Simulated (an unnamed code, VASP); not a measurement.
# Cross-check of Ni (Ni wire along [110], 9 atoms a period) between VASP and the unnamed code

Wanted: the spread between two codes on one cell, functional and k mesh. The cell is taken from a series of runs on this material, whose earlier steps may have relaxed, scaled, displaced or heated it; both programs get it as it stands.

Program: the unnamed code. Level of theory: plane waves, with VASP 6.6.1 beside it; PBE. Results are calculated unless marked as measured.

### 1. The structure

The cell holds 9 atoms: 9 Ni. Its edges and angles: a = 13.840 Å, b = 11.778 Å, c = 2.421 Å, α = 90.0°, β = 90.0°, γ = 90.0°. Vacuum lies along a and b. The structure's axis is c.

As a file:

```cif
data_structure
_symmetry_space_group_name_H-M 'P 1'
_symmetry_Int_Tables_number 1
_cell_length_a 13.8400
_cell_length_b 11.7780
_cell_length_c 2.4209
_cell_angle_alpha 90.000
_cell_angle_beta 90.000
_cell_angle_gamma 90.000
_cell_volume 394.62
loop_
_atom_site_label
_atom_site_type_symbol
_atom_site_fract_x
_atom_site_fract_y
_atom_site_fract_z
_atom_site_occupancy
Ni1 Ni 0.26017 0.50000 0.00000 1
Ni2 Ni 0.50000 0.70748 0.00000 1
Ni3 Ni 0.50000 0.50000 0.00000 1
Ni4 Ni 0.73983 0.50000 0.00000 1
Ni5 Ni 0.37548 0.39107 0.50000 1
Ni6 Ni 0.37548 0.60893 0.50000 1
Ni7 Ni 0.62452 0.39107 0.50000 1
Ni8 Ni 0.62452 0.60893 0.50000 1
Ni9 Ni 0.50000 0.29252 0.00000 1
```

### 2. The unnamed code: single point, PBE

The unnamed code runs on its PAW soft_1 files.

A single point takes one fixed geometry, so differences don't come from the geometry; what else differs is listed under the comparison.

Input file input.yaml:

```yaml
crystal:
  lattice:
    - [13.84, 0.0, 0.0]
    - [0.0, 11.778, 0.0]
    - [0.0, 0.0, 2.4208614145]
  atoms:
    - { symbol: Ni, position: [0.260170687, 0.5, 0.0], spin: 0.77 }
    - { symbol: Ni, position: [0.5, 0.707477019, 0.0], spin: 0.75 }
    - { symbol: Ni, position: [0.5, 0.5, 0.0], spin: 0.85 }
    - { symbol: Ni, position: [0.739829313, 0.5, 0.0], spin: 0.77 }
    - { symbol: Ni, position: [0.375476115, 0.391070918, 0.5], spin: 0.77 }
    - { symbol: Ni, position: [0.375476115, 0.608929082, 0.5], spin: 0.77 }
    - { symbol: Ni, position: [0.624523885, 0.391070918, 0.5], spin: 0.77 }
    - { symbol: Ni, position: [0.624523885, 0.608929082, 0.5], spin: 0.77 }
    - { symbol: Ni, position: [0.5, 0.292522981, 0.0], spin: 0.75 }
magnetization:
  spin_polarized: true
kpoints:
  mp_grid: { grid: [1, 1, 34] }
  band_path: { path: ["Γ", Z], npoints: 90 }
scf:
  occupations: { method: fermi_dirac, width: 0.05 }
hamiltonian:
  xc: pbe
  pseudopotentials: { kind: paw, paw: { folder: soft_1 } }
output:
  dos: { e_range: [-5, 4] }
  write_potential: true
  write_density: true
  volumetric_format: npy
```

Started as:

```console
$ dft run input.yaml --threads 4 --pin off --max-ram 16384MiB --backend cpu --events-out ev --progress --plain --runs-dir out
```

Numbers of over 12 decimals in the logs are rounded to 6 here.

Log:

```text
Engine: dft, x86_64-unknown-linux-gnu
Pseudopotentials: kind: paw
Pseudopotential: Ni, paw, valence charge 18, recommended cutoff 420 eV (normal), soft_1/Ni.paw
Functional definition: PBE
  parameter kappa = 0.804
  parameter beta = 0.066725
  exchange = pbe_x(kappa = kappa, mu = beta*pi^2/3)
  correlation = pbe_c(beta = beta)
Crystal: 9 atoms, lattice volume = 394.619 Å³
Basis set: ecut = 420 eV, 7665 PW (Γ)
Bands: 102, of which v1, the nominal top of the filled ones, is band 81 counted from 1 (80 counted from 0)
Symmetry: 8 space group operations
Space group: Pmmm (ITA 47), of the structure as read, at distance tolerance 7.3e-5 Å
Magnetic group: BNS 47.249 (UNI 347), of the structure as read, at distance tolerance 7.3e-5 Å
k-points: 18 of 34
Non-local potential: Ni, projectors of the file, l = 0: 3, l = 1: 2, l = 2: 3, l = 3: 1
PAW form: soft (Blöchl's): semilocal exchange-correlation on the pseudo side does not see the compensation charge
PAW one-centre angular grid: Ni, 590 points (default); XC on 64 Gauss nodes
Initial density: superposition of atomic densities (neutral atoms: chi_scale 0, normalization atom)
Starting moments: Σ|m| = 6.97 μB on 9 of 9 sites
Initial wavefunctions: pseudopotential atomic-orbital guess
Functional: x = pbe(κ = 0.804, μ = 0.219515), c = pbe(β = 0.066725)
SCF iter   1: F=—  HF=-52541.638349 eV  |F-HF|=—  |Δ(HF+E_count)|=         —  Δρ=2.28e-2 (↑1.93e-2 ↓2.28e-2)  dr2=1.35e1  dr2_m=1.02e0  M=7.745 μB ∫|m|=8.081 μB  β_m=0.30  ethr=3.10e-3  ⟨swp⟩=8.6  Hψ=18434  notcnv=0  defer=66
Mixer restart at iter 1: flushing history
preconditioner: auto → LDOS  [metal: Δε(μ)=0.021 eV  Ē_g=6.621 eV  σ=0.050 eV  W_gap=0.10  n_scr=74 (ndim 8)  ℏωp=17.7 eV  f_vac=0.639  D(μ)=19.69/eV (n_scr^D=180)]
spin=Collinear: LDOS preconditioning applied to the charge; magnetization (m = ρ↑ − ρ↓) channel mixes plain (no charge-response kernel on spin).
SCF iter   2: F=—  HF=-52543.086533 eV  |F-HF|=—  |Δ(HF+E_count)|=    1.45e0  Δρ=1.94e-2 (↑1.94e-2 ↓9.86e-3)  dr2=2.76e0  dr2_m=5.08e-1  M=7.659 μB ∫|m|=8.108 μB  β_m=0.39  ethr=3.10e-3  ⟨swp⟩=2.8  Hψ=6256  notcnv=0  defer=352
SCF iter   3: F=—  HF=-52547.519787 eV  |F-HF|=—  |Δ(HF+E_count)|=    4.43e0  Δρ=9.38e-3 (↑4.65e-3 ↓9.38e-3)  dr2=2.92e-1  dr2_m=1.33e-1  M=7.566 μB ∫|m|=8.136 μB  β_m=0.42  ethr=1.71e-3  ⟨swp⟩=3.0  Hψ=6196  notcnv=0  defer=354
SCF iter   4: F=—  HF=-52549.003725 eV  |F-HF|=—  |Δ(HF+E_count)|=    1.48e0  Δρ=4.83e-3 (↑3.13e-3 ↓4.83e-3)  dr2=1.80e-1  dr2_m=1.12e-2  M=7.152 μB ∫|m|=7.835 μB  β_m=0.55  ethr=1.80e-4  ⟨swp⟩=3.0  Hψ=5964  notcnv=0  defer=353
SCF iter   5: F=—  HF=-52549.710310 eV  |F-HF|=—  |Δ(HF+E_count)|=   7.07e-1  Δρ=4.03e-3 (↑1.36e-3 ↓4.03e-3)  dr2=5.28e-2  dr2_m=1.78e-2  M=6.961 μB ∫|m|=7.708 μB  β_m=0.78  ethr=1.11e-4  ⟨swp⟩=2.6  Hψ=5685  notcnv=0  defer=353
SCF iter   6: F=—  HF=-52549.855799 eV  |F-HF|=—  |Δ(HF+E_count)|=   1.45e-1  Δρ=4.66e-3 (↑1.56e-3 ↓4.66e-3)  dr2=8.91e-2  dr2_m=1.05e-2  M=6.832 μB ∫|m|=7.590 μB  β_m=0.85  ethr=3.26e-5  ⟨swp⟩=2.2  Hψ=5978  notcnv=0  defer=359
SCF iter   7: F=—  HF=-52549.867283 eV  |F-HF|=—  |Δ(HF+E_count)|=   1.15e-2  Δρ=6.40e-4 (↑5.65e-4 ↓6.40e-4)  dr2=2.78e-3  dr2_m=5.93e-4  M=6.823 μB ∫|m|=7.587 μB  β_m=0.79  ethr=3.26e-5  ⟨swp⟩=2.9  Hψ=7830  notcnv=0  defer=362
SCF iter   8: F=—  HF=-52549.867240 eV  |F-HF|=—  |Δ(HF+E_count)|=   4.29e-5  Δρ=5.05e-4 (↑2.69e-4 ↓5.05e-4)  dr2=9.75e-4  dr2_m=2.18e-4  M=6.828 μB ∫|m|=7.589 μB  β_m=0.78  ethr=1.71e-6  ⟨swp⟩=3.1  Hψ=8355  notcnv=0  defer=362
SCF iter   9: F=—  HF=-52549.867070 eV  |F-HF|=—  |Δ(HF+E_count)|=   1.70e-4  Δρ=3.04e-4 (↑9.64e-5 ↓3.04e-4)  dr2=3.31e-4  dr2_m=7.59e-5  M=6.829 μB ∫|m|=7.588 μB  β_m=0.72  ethr=6.02e-7  ⟨swp⟩=2.1  Hψ=5663  notcnv=0  defer=362
SCF iter  10: F=—  HF=-52549.867053 eV  |F-HF|=—  |Δ(HF+E_count)|=   1.67e-5  Δρ=1.28e-4 (↑5.94e-5 ↓1.28e-4)  dr2=6.83e-5  dr2_m=9.35e-6  M=6.828 μB ∫|m|=7.586 μB  β_m=0.68  ethr=2.04e-7  ⟨swp⟩=2.0  Hψ=4964  notcnv=0  defer=362
SCF iter  11: F=—  HF=-52549.867052 eV  |F-HF|=—  |Δ(HF+E_count)|=   1.04e-6  Δρ=1.10e-4 (↑5.30e-5 ↓1.10e-4)  dr2=5.31e-5  dr2_m=3.99e-6  M=6.827 μB ∫|m|=7.584 μB  β_m=0.54  ethr=4.22e-8  ⟨swp⟩=2.2  Hψ=6681  notcnv=0  defer=362
SCF iter  12: F=—  HF=-52549.867043 eV  |F-HF|=—  |Δ(HF+E_count)|=   9.70e-6  Δρ=3.84e-5 (↑1.35e-5 ↓3.84e-5)  dr2=5.25e-6  dr2_m=7.87e-7  M=6.827 μB ∫|m|=7.584 μB  β_m=0.77  ethr=3.28e-8  ⟨swp⟩=2.0  Hψ=5098  notcnv=0  defer=362
SCF iter  13: F=—  HF=-52549.867043 eV  |F-HF|=—  |Δ(HF+E_count)|=   1.10e-7  Δρ=8.63e-6 (↑7.86e-6 ↓8.63e-6)  dr2=9.44e-7  dr2_m=2.28e-8  M=6.827 μB ∫|m|=7.584 μB  β_m=0.61  ethr=3.24e-9  ⟨swp⟩=2.0  Hψ=5428  notcnv=0  defer=362
SCF iter  14: F=—  HF=-52549.867043 eV  |F-HF|=—  |Δ(HF+E_count)|=   2.31e-7  Δρ=1.84e-6 (↑1.62e-6 ↓1.84e-6)  dr2=4.33e-8  dr2_m=3.65e-9  M=6.827 μB ∫|m|=7.584 μB  β_m=0.73  ethr=5.82e-10  ⟨swp⟩=2.0  Hψ=6239  notcnv=0  defer=362
SCF iter  15: F=—  HF=-52549.867043 eV  |F-HF|=—  |Δ(HF+E_count)|=   5.52e-9  Δρ=1.14e-6 (↑8.46e-7 ↓1.14e-6)  dr2=7.40e-9  dr2_m=1.75e-9  M=6.827 μB ∫|m|=7.584 μB  β_m=0.80  ethr=2.67e-11  ⟨swp⟩=2.0  Hψ=5414  notcnv=0  defer=362
SCF iter  16: F=-52549.867043 eV  HF=-52549.867043 eV  |F-HF|=9.95e-9  |Δ(HF+E_count)|=   1.90e-9  Δρ=1.44e-6 (↑3.68e-7 ↓1.44e-6)  dr2=1.04e-8  dr2_m=1.49e-9  M=6.827 μB ∫|m|=7.584 μB  ethr=4.57e-12  ⟨swp⟩=11.9  Hψ=15748  notcnv=0
SCF 1 converged in 16 iterations: F = -52549.867043 eV  dr2 = 1.04e-8
  greatest PAW one-centre occupation: 1.001 electrons in one spin orbital (limit 2), on the Ni atom at site 3 (counted from 0), in its partial waves of l = 1
WARN: The output density's exchange-correlation potential varies sharply where the density is thin. Do not read a vacuum level from v_tot or v_xc, or from such a field of the output density. On a cell that repeats whose density bears no net charge and no dipole along the vacuum's axis use v_es (v_loc + v_h of the components); under efield.dipole_correction with no amplitude use v_es + v_field, which holds any externa [...]
NSCF: frozen V_eff on 91 k-points
SCF converged after 16 iterations
Magnetization: 6.8270 μB (84.4135 up, 77.5865 down)
Absolute magnetization: 7.5931 μB (∫|ρ↑−ρ↓|, with the PAW one-centre terms)
Spin contamination: 0.0915 ħ² per cell (⟨S²⟩ above its minimum at these occupations)
Per-site moments (μB) at R_I (Å): [(0.773516, 0.981179), (0.756242, 0.991932), (0.854026, 0.998605), (0.773516, 0.981179), (0.775195, 0.981179), (0.775195, 0.981179), (0.775195, 0.981179), (0.775195, 0.981179), (0.756242, 0.991932)]
Free energy (F): -52549.867043 eV
Harris-Foulkes:  -52549.867043 eV  (|F-HF|=9.95e-9)
Internal energy: -52549.739670 eV  (E = F + TS)
E sigma→0 (E₀):  -52549.803356 eV
Entropy (-TS):   -0.127373 eV (-14.153 meV/atom)
Fermi energy:    1.025691 eV
--- Per-component energies (eV) ---
  E_band       = -5303.801626
  E_kinetic    = 3047.968826
  E_local      = -142321.812910  (includes V_loc(G=0)·N_el)
  E_nonlocal   = -1039.085230
  E_hartree    = 70864.855918
  E_xc         = -1004.024970
  E_vxc        = -1294.201112  (∫ρ·V_xc dr)
  E_paw        = -14929.934751  (= ΣΔE_a)
  E_vpaw       = -5426.406594  (= ΣTr[D̂ρ^β])
  E_aug_tail   = 0.008803  (compensation charges beyond the density's cutoff)
  E_ewald      = 32832.284644
  E_smearing   = -0.127373  (= −TS)
  E_closure    = -0.000000  (closes the sum)
  Σ components = -52549.867043   (vs F -52549.867043, Δ=0.00e0)
--- Band table (eV; the first three rows and the last of 36) ---
  k-point 0 ↑: bands = [... 77 lower, 0.0949, 0.1165, 0.1810, 0.2696, 0.3144, 0.4356, 0.4425, 0.5248, ... 17 higher]
  k-point 1 ↑: bands = [... 77 lower, 0.0721, 0.0977, 0.2568, 0.3022, 0.3166, 0.3975, 0.4260, 0.4921, ... 17 higher]
  k-point 2 ↑: bands = [... 77 lower, 0.1093, 0.1099, 0.2308, 0.2494, 0.3080, 0.3787, 0.4045, 0.4558, ... 17 higher]
  k-point 17 ↓: bands = [... 77 lower, 1.3373, 1.3595, 1.4192, 1.4261, 2.6570, 3.0093, 3.1233, 3.3490, ... 17 higher]
```

Wall time 2.7 min (4 threads of Intel Xeon Platinum 8259CL at 2.50GHz (Skylake/Cascade Lake), shared host); peak memory 3.3 GiB.

Reading the cycles: dr2 is the Hartree energy of the density residual (eV), the measure of convergence; HF is the Harris–Foulkes estimate of the energy, which meets the free energy F at convergence.

(Part 1 of 2 ends here.)

[Lines on the potential files, build, host, timing and source positions are cut from VASP's logs without a mark.]

[Logs are printed without paths, hosts, clocks, repeated set-up lines and the standing remarks that a program may print on its own settings, such as how far it seeks lower states.]

[Hosts, paths, dates, database ids (printed as entryN), source tags and the programs' standing remarks are cut or masked in the printed files.]

[VASP runs that did not converge can be left out without a line of their own.]
